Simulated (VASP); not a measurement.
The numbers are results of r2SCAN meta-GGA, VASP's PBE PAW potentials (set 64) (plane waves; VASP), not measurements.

A VASP calculation is set up with these files.

POSCAR:
```
TiB
1
    0.0000000000     2.4764414822     2.4764414822
    2.4764414822    -0.0000000000     2.4764414822
    2.4764414822     2.4764414822    -0.0000000000
Ti B
1 1
Direct
  0.2500000000   0.2500000000   0.2500000000
  0.0000000000   0.0000000000   0.0000000000
```

INCAR:
```
SYSTEM  =  TiB
PREC  =  Accurate; ENCUT  =  520; LREAL  =  .FALSE.
LASPH  =  .TRUE.
EDIFF  =  1E-6; NELM  =  100; ALGO  =  Normal
LMAXMIX  =  4; LMIXTAU  =  .TRUE.
ISMEAR  =  1; SIGMA  =  0.1
METAGGA  =  R2SCAN
IBRION  =  2; NSW  =  60; ISIF  =  3
EDIFFG  =  -0.01
LWAVE  =  .FALSE.; LCHARG  =  .FALSE.
```

**KPOINTS**
```
K-points
0
gamma
11 11 11
```

POTCAR, in this order: Ti_sv B (PBE.64 set). Program: vasp_std.

The resulting files:

### OSZICAR
```
       N       E                     dE             d eps       ncg     rms          rms(c)
DAV:   1     0.991571330238E+02    0.99157E+02   -0.85704E+03  1232   0.153E+03
DAV:   2    -0.131187361982E+02   -0.11228E+03   -0.10978E+03  1238   0.366E+02
DAV:   3    -0.253932513042E+02   -0.12275E+02   -0.11880E+02  2243   0.106E+02
DAV:   4    -0.260849410454E+02   -0.69169E+00   -0.68983E+00  1588   0.229E+01
DAV:   5    -0.261179689934E+02   -0.33028E-01   -0.33024E-01  1769   0.438E+00    0.144E+01
DAV:   6    -0.188782947876E+02    0.72397E+01   -0.29090E+01  1780   0.726E+01    0.389E+00
DAV:   7    -0.189507020792E+02   -0.72407E-01   -0.41812E+00  1633   0.245E+01    0.243E+00
DAV:   8    -0.188549925919E+02    0.95709E-01   -0.69025E-01  1713   0.686E+00    0.147E+00
DAV:   9    -0.189171348793E+02   -0.62142E-01   -0.79446E-02  1544   0.347E+00    0.601E-01
DAV:  10    -0.189012382720E+02    0.15897E-01   -0.11423E-01  1352   0.431E+00    0.130E-01
DAV:  11    -0.189178481641E+02   -0.16610E-01   -0.21723E-02  1365   0.129E+00    0.105E-01
DAV:  12    -0.189180637695E+02   -0.21561E-03   -0.10709E-03  1633   0.293E-01    0.750E-02
DAV:  13    -0.189177779118E+02    0.28586E-03   -0.11308E-03  1702   0.459E-01    0.535E-02
DAV:  14    -0.189178927691E+02   -0.11486E-03   -0.34167E-04  1589   0.230E-01    0.133E-02
DAV:  15    -0.189179038244E+02   -0.11055E-04   -0.21524E-05  1824   0.441E-02    0.724E-03
DAV:  16    -0.189179043671E+02   -0.54265E-06   -0.95931E-06  1358   0.272E-02
   1 F= -.18917904E+02 E0= -.18917528E+02  d E =-.189179E+02
       N       E                     dE             d eps       ncg     rms          rms(c)
DAV:   1    -0.189198528450E+02   -0.19490E-02   -0.41644E-02  1352   0.334E+00    0.394E-01
DAV:   2    -0.189181039391E+02    0.17489E-02   -0.13592E-02  1549   0.159E+00    0.100E-01
DAV:   3    -0.189179188004E+02    0.18514E-03   -0.10222E-03  1586   0.342E-01    0.293E-02
DAV:   4    -0.189179266391E+02   -0.78387E-05   -0.14202E-04  1432   0.135E-01    0.178E-02
DAV:   5    -0.189179551905E+02   -0.28551E-04   -0.12892E-04  1578   0.984E-02    0.161E-02
DAV:   6    -0.189179549618E+02    0.22868E-06   -0.15912E-05  1355   0.532E-02    0.112E-02
DAV:   7    -0.189179600698E+02   -0.51080E-05   -0.24479E-05  1457   0.617E-02    0.698E-03
DAV:   8    -0.189179607641E+02   -0.69430E-06   -0.40198E-06  1354   0.221E-02
   2 F= -.18917961E+02 E0= -.18917585E+02  d E =-.563970E-04
```

File OUTCAR:
```
------------------------ aborting loop because EDIFF is reached ----------------------------------------
  FORCE on cell =-STRESS in cart. coord.  units (eV):
  Direction    XX          YY          ZZ          XY          YZ          ZX
  --------------------------------------------------------------------------------------
  Total        0.0108683      0.0108683      0.0108683      0.0000000      0.0000000     -0.0000000
  in kB        0.5715110      0.5715110      0.5715110      0.0000000      0.0000000     -0.0000000
  external PRESSURE =       0.5715110 kB  Pullay stress =       0.0000000 kB
  volume of cell :       30.47
      direct lattice vectors                 reciprocal lattice vectors
     0.000000000  2.478979660  2.478979660    -0.201695886  0.201695886  0.201695886
     2.478979660 -0.000000000  2.478979660     0.201695886 -0.201695886  0.201695886
     2.478979660  2.478979660  0.000000000     0.201695886  0.201695886 -0.201695886
 POSITION                                       TOTAL-FORCE (eV/Angst)
 -----------------------------------------------------------------------------------
      1.23949      1.23949      1.23949        -0.000000     -0.000000     -0.000000
      2.47898      4.95796      2.47898         0.000000      0.000000      0.000000
 -----------------------------------------------------------------------------------
    total drift:                               -0.000001     -0.000001     -0.000001
  FREE ENERGIE OF THE ION-ELECTRON SYSTEM (eV)
  ---------------------------------------------------
  free  energy   TOTEN  =       -18.9179607641 eV

  energy  without entropy=      -18.9168338770  energy(sigma->0) =      -18.91758514

 reached required accuracy - stopping structural energy minimisation
```
(Selected blocks of OUTCAR.)

### CONTCAR
```
TiB
   1.00000000000000
     0.0000000000000000    2.4789796603835859    2.4789796603835859
     2.4789796603835859   -0.0000000000000000    2.4789796603835859
     2.4789796603835859    2.4789796603835859    0.0000000000000000
  Ti              B
     1     1
Direct
     0.2500000000000000    0.2500000000000000    0.2500000000000000
     1.0000000000000000    0.0000000000000000    1.0000000000000000
```

File OUTCAR:
```
 val. band max:        4.5724489344   @ k =   0.3636   0.2727   0.0000

 cond. band min:       4.6438882585   @ k =  -0.3636   0.2727   0.0909


 Fermi energy:         4.6177854751

 k-point     1 :       0.0000    0.0000    0.0000
  band No.  band energies     occupation
      1     -53.8139      2.00000
      2     -28.9903      2.00000
      3     -28.9901      2.00000
      4     -28.9901      2.00000
      5      -3.6003      2.00000
      6       3.5628      2.00000
      7       3.5629      2.00000
      8       3.5629      2.00000
      9       7.0862      0.00000
     10       7.0862      0.00000
     11      13.3369      0.00000

 k-point     2 :       0.0909    0.0000    0.0000
  band No.  band energies     occupation
      1     -53.8128      2.00000
      2     -29.0009      2.00000
      3     -28.9920      2.00000
      4     -28.9918      2.00000
      5      -3.4611      2.00000
      6       3.4496      2.00000
      7       3.6203      2.00000
      8       3.6203      2.00000
      9       7.0462      0.00000
     10       7.0462      0.00000
     11      12.9245      0.00000

 k-point     3 :       0.1818    0.0000    0.0000
  band No.  band energies     occupation
      1     -53.8100      2.00000
      2     -29.0296      2.00000
      3     -28.9964      2.00000
      4     -28.9963      2.00000
      5      -3.0638      2.00000
      6       3.1616      2.00000
      7       3.7648      2.00000
      8       3.7648      2.00000
      9       6.9822      0.00000
     10       6.9822      0.00000
     11      11.7421      0.00000

 k-point     4 :       0.2727    0.0000    0.0000
  band No.  band energies     occupation
      1     -53.8064      2.00000
      2     -29.0671      2.00000
      3     -29.0023      2.00000
      4     -29.0021      2.00000
      5      -2.4752      2.00000
      6       2.8072      2.00000
      7       3.9221      2.00000
      8       3.9221      2.00000
      9       7.0144      0.00000
...
```

The structure comes from a measured TiB entry (F-43m) of the Crystallography Open Database, whose conditions weren't checked. This run relaxes it. The entry's lattice vectors have components of 2.101 Å, against 2.479 Å after relaxation, so the relaxed cell is far larger than the reported one and is best read as hypothetical zincblende TiB. The known TiB phase is orthorhombic (FeB type). Symmetry was kept, so distortions that lower it aren't found. The start is the result of an earlier pass. The electron count is odd and the run is not spin-polarised, which forces a metal. Magnetic states weren't tried.
